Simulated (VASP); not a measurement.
OSZICAR of a VASP run on Sb:

**OSZICAR**
```
       N       E                     dE             d eps       ncg     rms           ort
SDA:   1    -0.948780747147E+01   -0.94878E+01    0.00000E+00     8   0.299E-01   0.000E+00
CGA:   2    -0.949679161512E+01   -0.89841E-02   -0.90020E-02     8   0.441E-02  -0.184E-03
CGA:   3    -0.949826712198E+01   -0.14755E-02   -0.14847E-02     8   0.837E-03  -0.646E-04
CGA:   4    -0.949855864085E+01   -0.29152E-03   -0.29242E-03     8   0.195E-03  -0.645E-05
CGA:   5    -0.949863217190E+01   -0.73531E-04   -0.72672E-04     8   0.470E-04   0.598E-05
CGA:   6    -0.949864956261E+01   -0.17391E-04   -0.17070E-04     8   0.908E-05   0.316E-05
CGA:   7    -0.949865260704E+01   -0.30444E-05   -0.29770E-05     8   0.130E-05   0.145E-05
SDA:   8    -0.949865293810E+01   -0.33107E-06   -0.35085E-06     8   0.323E-06   0.613E-06
   1 F= -.94986529E+01 E0= -.94986529E+01  d E =-.474740E-30  mag=     3.0000
```

Problem. Which electronic solver shows in the log?

Solution. It is all-band conjugate gradients (CGA, ALGO = All or Conjugate), with steepest descent (SDA) in the first and last steps. The INCAR had ALGO = All.

Problem. How was spin treated?

Solution. Collinear spin (ISPIN = 2): the summary line carries one mag value, 3.00 μB in the cell.

Problem. Can the final energy be trusted as converged?

Solution. The run converged. It stopped with EDIFF = 1E-6, NELM = 200 (TPSS meta-GGA, plane waves, VASP's PBE PAW potentials (set 64)).

The cell is a free atom in a box. The total moment is imposed (NUPDOWN = 3) and fits the ground state of Sb, 5s² 5p³ with three unpaired p electrons (⁴S).
